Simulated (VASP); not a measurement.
Level of theory: PBE GGA, VASP's PBE PAW potentials (set 64) (plane waves; VASP).

VASP input:

File KPOINTS:
```
Automatic mesh
0
Gamma
6 6 4
0 0 0
```

**POSCAR**
```
ZnS
3.8449850
  0.5000000417  -0.8660254647   0.0000000000
  0.5000000417   0.8660254647   0.0000000000
  0.0000000000   0.0000000000   1.6382761753
Zn S
2 2
Direct
  0.6666670000   0.3333330000   0.5001177716
  0.3333330000   0.6666670000   0.0001177716
  0.6779287519   0.3220712481   0.8748822284
  0.3333330000   0.6666670000   0.3748822284
```

INCAR:
```
LWAVE  =  .False.
NELM  =  100   # most electronic steps
ALGO  =  Normal
LREAL  =  .False.
LASPH  =  .True.
PREC  =  Accurate
LCHARG  =  .False.
SYSTEM  =  ZnS
LMAXMIX  =  4   # l cut-off of mixed one-centre charges
EDIFF  =  1E-7   # SCF stop (eV)
GGA  =  PE   # PBE
SIGMA  =  0.05   # width (eV)
ISIF  =  2
ISMEAR  =  0   # Gaussian
ENCUT  =  480   # plane-wave cut-off (eV)
```

POTCAR, in this order: Zn S (PBE.64 set). Program: vasp_std.

Problem. Predict the energy per atom (σ→0), largest force, band gap (on the k-mesh).

Solution. 
| Property | Result |
|---|---|
| energy per atom (σ→0) | -3.419 eV/atom |
| band gap (on the k-mesh) | 2.07 eV |
| largest force | 0.01585 Ry/bohr |

**OSZICAR**
```
...
DAV:  10    -0.136738547235E+02   -0.17349E-03   -0.15493E-03  2392   0.440E-01    0.177E-01
DAV:  11    -0.136740912691E+02   -0.23655E-03   -0.28815E-04  2314   0.155E-01    0.666E-02
DAV:  12    -0.136741054651E+02   -0.14196E-04   -0.34830E-05  2506   0.140E-01    0.169E-02
DAV:  13    -0.136741065740E+02   -0.11089E-05   -0.41484E-06  2390   0.414E-02    0.120E-02
DAV:  14    -0.136741083893E+02   -0.18153E-05   -0.43868E-06  2294   0.249E-02    0.494E-03
DAV:  15    -0.136741081744E+02    0.21495E-06   -0.76748E-07  2830   0.177E-02    0.182E-03
DAV:  16    -0.136741081914E+02   -0.17024E-07   -0.75122E-08  1430   0.308E-03
   1 F= -.13674108E+02 E0= -.13674108E+02  d E =-.256122E-11
```

The compound is ZnS in the wurtzite structure, the high-temperature form. This cell was strained or had an atom moved on purpose.
